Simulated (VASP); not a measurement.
Here is a VASP 6.6.1 calculation.

INCAR

```
ALGO = Normal
EDIFF = 1E-6
ENCUT = 520
GGA = CA
ISIF = 2
ISMEAR = -1
LASPH = True
LCHARG = False
LREAL = False
LWAVE = False
NBANDS = 8
NELM = 80
PREC = Accurate
SIGMA = 0.05
```

File KPOINTS:

```
k-points
0
Gamma
  16 16 16
```

File POSCAR:

```
Li
1.0
   -1.6396335058      1.6396335058      1.6396335058
    1.6396335058     -1.6396335058      1.6396335058
    1.6396335058      1.6396335058     -1.6396335058
Li
1
Direct
    0.0000000000      0.0000000000      0.0000000000
```

Potentials or basis: VASP PAW LDA potentials, release 64 (Li_sv).

Command:

```sh
$ cat potpaw_LDA.64/Li_sv/POTCAR > POTCAR
$ mpirun -np 1 vasp_std > vasp.out
```

(1) Estimate the band gap on the k mesh.

Answers

(1) none (metal or under the smearing width).

The LDA single point behind this took 9.5 s of wall time on one MPI rank of AMD EPYC 9R45 (Zen 5). The host was shared with other jobs, which can slow a run.
